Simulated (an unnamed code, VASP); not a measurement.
# Cu (dimer Cu chain): VASP beside the unnamed code, part 2 of 2

Aim: how closely do two programs agree when they are given the same cell, functional and k mesh? Of the first pair: The structure shown is the start of the unnamed-code relaxation below; VASP solves that cell, so the two are compared at the walk's first step.

VASP 6.6.1 and the unnamed code.

So far: Starting point; the unnamed code: relaxation, r2SCAN.

## (3) VASP: single point, r2SCAN, start cell, pair 1

Level of this step: r2SCAN, spin-polarised from a ferromagnetic start; plane waves and PAW (Cu) (VASP).

The same cell, functional, mesh and smearing now go to VASP, with its own data sets.

Lines of VASP's logs that name or quote its potential files are left out.

File INCAR:

```
SYSTEM = Cu
PREC = Accurate
ENCUT = 580
EDIFF = 1E-06
NELM = 200
ISMEAR = -1
SIGMA = 0.05
LREAL = .FALSE.
ALGO = Normal
METAGGA = R2SCAN
LASPH = .TRUE.
NBANDS = 19
ISPIN = 2
MAGMOM = -0.04 -0.04
LMAXMIX = 4
LORBIT = 11
LWAVE = .FALSE.
LCHARG = .FALSE.
ISIF = 2
GGA_COMPAT = .FALSE.
LMIXTAU = .TRUE.
KPAR = 2
```

File POSCAR:

```
Cu
1.0
    7.5000000000      0.0000000000      0.0000000000
    0.0000000000      7.5000000000      0.0000000000
    0.0000000000      0.0000000000      5.0160000000
Cu
2
Direct
    0.5000000000      0.5000000000      1.0000000000
    0.5000000000      0.5000000000      0.4500000000
```

File KPOINTS:

```
Automatic mesh
0
Gamma
1 1 16
0 0 0
```

Potentials, in the order of the species: Cu (PBE family, release 64).

Launch:

```
mpirun -np 2 vasp_std
```

Numbers of over 12 decimals in the logs are rounded to 6 here.

Output:

```text
[banner, memory and clock lines left out]
running    2 mpi-ranks, on    1 nodes
 distrk:  each k-point on    1 cores,    2 groups
 distr:  one band on    1 cores,    1 groups

 POSCAR found type information on POSCAR Cu
 POSCAR found :  1 types and       2 ions
|                                                                             |
|               ----> ADVICE to this user running VASP <----                  |
|                                                                             |
|     You enforced a specific xc type in the INCAR file but a different       |
|     [... a line on the potential file left out ...]
|     I HOPE YOU KNOW WHAT YOU ARE DOING!                                     |
|                                                                             |

 LDA part: xc-table for (None), standard interpolation
 POSCAR, INCAR and KPOINTS ok, starting setup
 FFT: planning ... GRIDC
 FFT: planning ... GRID_SOFT
 FFT: planning ... GRID
 WAVECAR not read
 entering main loop
       N       E                     dE             d eps       ncg     rms          rms(c)
DAV:   1     0.124725946729E+03    0.12473E+03   -0.72935E+03   684   0.940E+02
DAV:   2    -0.173141454311E+02   -0.14204E+03   -0.12334E+03   684   0.217E+02
DAV:   3    -0.211482524860E+02   -0.38341E+01   -0.37757E+01   836   0.516E+01
DAV:   4    -0.212234679742E+02   -0.75215E-01   -0.75054E-01   770   0.864E+00
DAV:   5    -0.212256094053E+02   -0.21414E-02   -0.21407E-02   838   0.130E+00    0.583E+00
DAV:   6    -0.190804849549E+02    0.21451E+01   -0.13449E+01   795   0.723E+01    0.582E+00
DAV:   7    -0.177017136489E+02    0.13788E+01   -0.23646E+00   794   0.272E+01    0.191E+00
DAV:   8    -0.167042455703E+02    0.99747E+00   -0.63792E-01   747   0.151E+01    0.627E-01
DAV:   9    -0.165881381280E+02    0.11611E+00   -0.57834E-02   760   0.257E+00    0.197E-01
DAV:  10    -0.166954364194E+02   -0.10730E+00   -0.23961E-02   756   0.131E+00    0.134E-01
DAV:  11    -0.166868053179E+02    0.86311E-02   -0.32522E-03   720   0.844E-01    0.676E-02
DAV:  12    -0.167345161861E+02   -0.47711E-01   -0.46829E-02   740   0.200E+00    0.383E-01
DAV:  13    -0.167342401082E+02    0.27608E-03   -0.10633E-03   734   0.264E-01    0.402E-01
DAV:  14    -0.167871187573E+02   -0.52879E-01   -0.72185E-03   687   0.731E-01    0.488E-01
[...]
DAV:  27    -0.167273058627E+02    0.47488E-03   -0.28277E-04   684   0.171E-01    0.162E-02
DAV:  28    -0.167278411181E+02   -0.53526E-03   -0.34458E-04   684   0.155E-01    0.524E-03
DAV:  29    -0.167282832854E+02   -0.44217E-03   -0.14906E-04   708   0.109E-01    0.412E-03
DAV:  30    -0.167283016651E+02   -0.18380E-04   -0.38823E-06   712   0.250E-02    0.403E-03
DAV:  31    -0.167283007941E+02    0.87094E-06   -0.16547E-05   684   0.381E-02    0.333E-03
DAV:  32    -0.167283270201E+02   -0.26226E-04   -0.15118E-05   684   0.423E-02    0.274E-03
DAV:  33    -0.167284495470E+02   -0.12253E-03   -0.37451E-05   684   0.649E-02    0.600E-03
DAV:  34    -0.167284494140E+02    0.13296E-06   -0.31084E-06   692   0.198E-02
   1 F= -.16728449E+02 E0= -.16721790E+02  d E =-.133194E-01  mag=    -0.0001
```

Parts of OUTCAR (step 3):

```text
ion  position               nearest neighbor table
   1  0.500  0.500  0.000-   2 2.26   2 2.76
   2  0.500  0.500  0.450-   1 2.26   1 2.76

  LATTYP: Found a simple tetragonal cell.
 ALAT       =     7.5000000000
 C/A-ratio  =     0.6688000000

 Subroutine GETGRP returns: Found 16 space group operations
 (whereof  8 operations were pure point group operations)

The static configuration has the point symmetry C_4v.
 The point group associated with its full space group is D_4h.

 Found      9 irreducible k-points:

   k-points           NKPTS =      9   k-points in BZ     NKDIM =      9   number of bands    NBANDS=     19

   dimension x,y,z NGX =    60 NGY =   60 NGZ =   40
   dimension x,y,z NGXF=   120 NGYF=  120 NGZF=   80

   ENCUT  =  580.0 eV  42.63 Ry    6.53 a.u.  14.73 14.73  9.85*2*pi/ulx,y,z

   NELECT =      22.0000    total number of electrons

 k-points in reciprocal lattice and weights: Automatic mesh
   0.00000000  0.00000000  0.00000000       0.062
   0.00000000  0.00000000  0.06250000       0.125
   0.00000000  0.00000000  0.12500000       0.125
   0.00000000  0.00000000  0.18750000       0.125
   0.00000000  0.00000000  0.25000000       0.125
   0.00000000  0.00000000  0.31250000       0.125
   0.00000000  0.00000000  0.37500000       0.125
   0.00000000  0.00000000  0.43750000       0.125
   0.00000000  0.00000000  0.50000000       0.062

 average (electrostatic) potential at core
       1 -78.7682       2 -78.7682

 E-fermi :  -4.0914

 spin component 1
 k-point     1 :       0.0000    0.0000    0.0000
  band No.  band energies     occupation
    ...
      7      -4.5907      0.99995
      8      -4.5897      0.99995
      9      -4.2918      0.98216
     10      -4.2670      0.97106
     11      -4.2670      0.97106
     12      -0.7171      0.00000
     13      -0.7171      0.00000
     14      -0.2742      0.00000
     15       0.8781      0.00000
     16       1.5303      0.00000
    ...

 k-point     2 :       0.0000    0.0000    0.0625
  band No.  band energies     occupation
    ...
      7      -4.5927      0.99996
      8      -4.5917      0.99995
      9      -4.3011      0.98517
     10      -4.2814      0.97813
     11      -4.2814      0.97813
     12      -0.6840      0.00000
     13      -0.6840      0.00000
     14      -0.5807      0.00000
     15       0.9000      0.00000
     16       1.8811      0.00000
    ...

 k-point     3 :       0.0000    0.0000    0.1250
  band No.  band energies     occupation
    ...
      7      -4.5986      0.99996
      8      -4.5976      0.99996
      9      -4.3290      0.99145
     10      -4.3226      0.99030
     11      -4.3226      0.99030
     12      -1.1827      0.00000
     13      -0.5863      0.00000
     14      -0.5863      0.00000
     15       0.9683      0.00000
     16       2.2992      0.00000
    ...

 k-point     4 :       0.0000    0.0000    0.1875
  band No.  band energies     occupation
    ...
      7      -4.6078      0.99997
      8      -4.6069      0.99997
      9      -4.3857      0.99723
     10      -4.3857      0.99723
     11      -4.3744      0.99653
     12      -1.8278      0.00000
     13      -0.4278      0.00000
     14      -0.4278      0.00000
     15       1.0829      0.00000
     16       2.4168      0.00000
    ...

 k-point     5 :       0.0000    0.0000    0.2500
  band No.  band energies     occupation
    ...
      7      -4.6197      0.99997
      8      -4.6189      0.99997
      9      -4.4632      0.99941
     10      -4.4632      0.99941
     11      -4.4352      0.99897
     12      -2.4472      0.00000
     13      -0.2138      0.00000
     14      -0.2138      0.00000
     15       1.2437      0.00000
     16       2.5815      0.00000
    ...

 k-point     6 :       0.0000    0.0000    0.3125
  band No.  band energies     occupation
    ...
      7      -4.6330      0.99998
      8      -4.6324      0.99998
      9      -4.5460      0.99989
     10      -4.5460      0.99989
     11      -4.5048      0.99974
     12      -3.0126      0.00000
     13       0.0497      0.00000
     14       0.0497      0.00000
     15       1.4508      0.00000
     16       2.6592      0.00000
    ...

  Total       -0.0863418     -0.0863418     -2.6661429      0.0000000     -0.0000000      0.0000000
  in kB       -0.4902886     -0.4902886    -15.1395844      0.0000000     -0.0000000      0.0000000
  external PRESSURE =      -5.3733872 kB  Pullay stress =       0.0000000 kB

  energy-cutoff  :      580.00
  volume of cell :      282.15
      direct lattice vectors                 reciprocal lattice vectors
     7.500000000  0.000000000  0.000000000     0.133333333  0.000000000  0.000000000
     0.000000000  7.500000000  0.000000000     0.000000000  0.133333333  0.000000000
     0.000000000  0.000000000  5.016000000     0.000000000  0.000000000  0.199362041

 POSITION                                       TOTAL-FORCE (eV/Angst)
 -----------------------------------------------------------------------------------
      3.75000      3.75000      0.00000         0.000000      0.000000     -0.584258
      3.75000      3.75000      2.25720         0.000000      0.000000      0.584258
 -----------------------------------------------------------------------------------
    total drift:                                0.000000      0.000000     -0.000000

  FREE ENERGIE OF THE ION-ELECTRON SYSTEM (eV)
  ---------------------------------------------------
  free  energy   TOTEN  =       -16.7284494140 eV

  energy  without entropy=      -16.7151300252  energy(sigma->0) =      -16.72178972

 total charge
# of ion       s       p       d       tot
------------------------------------------
    1        0.438   0.065   9.361   9.864
    2        0.438   0.065   9.361   9.864
--------------------------------------------------
tot          0.876   0.130  18.721  19.727

 magnetization (x)
# of ion       s       p       d       tot
------------------------------------------
    1       -0.000  -0.000   0.000  -0.000
    2       -0.000  -0.000   0.000  -0.000
--------------------------------------------------
tot         -0.000  -0.000   0.000  -0.000

[... 6 further parts left out ...]
```

## (4) Side by side

Known differences besides the potentials themselves: VASP starts from the moments at which the unnamed code ended; VASP keeps PBE cores, the unnamed code makes them for the functional; the data sets hold 38 valence electrons in the unnamed code (on its default PAW (the set named soft_2) files) and 22 in VASP; the cutoff is 500 eV in the unnamed code and 580 eV in VASP. Total energies have different zeros and are not compared.

Forces (eV/Å; atoms numbered as in POSCAR):

```csv
atom,"unnamed code x, y, z","VASP x, y, z"
Cu1,"0.000, 0.000, -0.557","0.000, 0.000, -0.584"
Cu2,"0.000, 0.000, 0.557","0.000, 0.000, 0.584"
```

The forces differ by 16 meV/Å r.m.s., which is 4.7 % of the r.m.s. force of 0.337 eV/Å (both taken over all components). Moments aren't recorded for both runs of this pair, so they may hold unlike magnetic states.

## (5) Further runs

Further runs change the set-up of one program: the unnamed code's method, potentials or start, or VASP's data sets, cutoff or form of LDA. The table gives that difference for each run.

```csv
run,r.m.s. force difference (meV/Å)
as above,16
VASP with the data sets Cu_sv_GW and a cutoff of 670 eV,4.5
```

## (6) the unnamed code: relaxation, r2SCAN

This run makes the geometry at which the two programs are then compared. The cell compared in this pair holds 253.94 Å³, against 282.15 Å³ for the pair before.

The structure compared here is the end of the unnamed-code relaxation.

This is the run of step 2 again, met here at its other cell.

## (7) VASP: single point, r2SCAN, cell relaxed in part, pair 2

The same cell, functional, mesh and smearing now go to VASP, with its own data sets.

INCAR, as its differences from that of step 3:

```diff
@@ -2,3 +2,3 @@
 PREC = Accurate
-ENCUT = 580
+ENCUT = 660
 EDIFF = 1E-06
```

File POSCAR:

```
Cu
1.0
    7.5000000000      0.0000000000      0.0000000000
    0.0000000000      7.5000000000      0.0000000000
    0.0000000000      0.0000000000      4.5144122078
Cu
2
Direct
    0.5000000000      0.5000000000      0.9750000000
    0.5000000000      0.5000000000      0.4750000000
```

KPOINTS is that of step 3.

Launch:

```
mpirun -np 2 vasp_std
```

Output:

```text
[banner, memory and clock lines left out]
running    2 mpi-ranks, on    1 nodes
[...]
[... a notice as in an earlier step ...]

 LDA part: xc-table for (None), standard interpolation
 POSCAR, INCAR and KPOINTS ok, starting setup
[...]
entering main loop
       N       E                     dE             d eps       ncg     rms          rms(c)
DAV:   2    -0.174381524903E+02   -0.14744E+03   -0.12977E+03   684   0.225E+02
DAV:   3    -0.215342610395E+02   -0.40961E+01   -0.40341E+01   837   0.567E+01
DAV:   4    -0.216115417228E+02   -0.77281E-01   -0.77127E-01   782   0.882E+00
DAV:   5    -0.216137865899E+02   -0.22449E-02   -0.22446E-02   787   0.138E+00    0.739E+00
[...]
DAV:  36    -0.170479509616E+02   -0.39789E-04   -0.72839E-06   684   0.311E-02    0.317E-04
DAV:  37    -0.170479576495E+02   -0.66879E-05   -0.22511E-06   636   0.170E-02    0.367E-04
DAV:  38    -0.170479586222E+02   -0.97268E-06   -0.11156E-06   636   0.123E-02
   1 F= -.17047959E+02 E0= -.17036387E+02  d E =-.231434E-01  mag=    -0.0001
```

OUTCAR, selected parts (step 7):

```text
  Total       -0.2268200     -0.2268200      0.0995294     -0.0000000      0.0000000      0.0000000
  in kB       -1.4310943     -1.4310943      0.6279691     -0.0000000      0.0000000      0.0000000
  external PRESSURE =      -0.7447398 kB  Pullay stress =       0.0000000 kB

 POSITION                                       TOTAL-FORCE (eV/Angst)
 -----------------------------------------------------------------------------------
      3.75000      3.75000      4.40155         0.000000      0.000000      0.000000
      3.75000      3.75000      2.14435         0.000000      0.000000     -0.000000
 -----------------------------------------------------------------------------------
    total drift:                                0.000000     -0.000000     -0.000000

  FREE ENERGIE OF THE ION-ELECTRON SYSTEM (eV)
  ---------------------------------------------------
  free  energy   TOTEN  =       -17.0479586222 eV

  energy  without entropy=      -17.0248152420  energy(sigma->0) =      -17.03638693

 magnetization (x)
# of ion       s       p       d       tot
------------------------------------------
    1       -0.000   0.000  -0.000  -0.000
    2       -0.000   0.000  -0.000  -0.000
--------------------------------------------------
tot         -0.000   0.000  -0.000  -0.000

[... 1 part as in an earlier step ...]

[... 2 further parts left out ...]
[key lines of the parts left out:]
E-fermi :  -4.1620
```

## (8) Comparison

What differs besides the data sets and the points named for the pairs above, as far as they apply: the data sets hold 38 valence electrons in the unnamed code (on its default PAW (the set named soft_2) files) and 22 in VASP; the cutoff is 500 eV in the unnamed code and 660 eV in VASP; the unnamed code's pressure holds a Pulay correction, VASP's none. Total energies have different zeros and are not compared.

Both answers:

```csv
quantity,unnamed code,VASP,difference
pressure (GPa),-0.07,-0.07,0.00
total moment (μB),-0.08,0.00,-0.08
```

## (9) Results

```json
{
 "r.m.s. force difference (single point, r2SCAN, start cell, pair 1)": "4.7 % of the r.m.s. force",
 "difference in total moment (single point, r2SCAN, cell relaxed in part, pair 2)": "-0.082 μB"
}
```

The r.m.s. force difference is 4.7 % of the r.m.s. force (single point, r2SCAN, start cell, pair 1), beyond the 3 % picked in this series as the mark of a large difference. The data sets hold unlike numbers of valence electrons (38 in the unnamed code and 22 in VASP), so part of the differences may come from the potentials. Single point, r2SCAN, start cell, pair 1, VASP with the data sets Cu_sv_GW and a cutoff of 670 eV: r.m.s. force difference goes from 16 to 4.5 meV/Å. How closely two codes agree says nothing of how well the functional describes the real material.

[Lines on the potential files, build, host, timing and source positions are cut from VASP's logs without a mark.]

[Logs are printed without paths, hosts, clocks, repeated set-up lines and the standing remarks that a program may print on its own settings, such as how far it seeks lower states.]

[Hosts, paths, dates, database ids (printed as entryN), source tags and the programs' standing remarks are cut or masked in the printed files.]

[VASP runs that did not converge can be left out without a line of their own.]
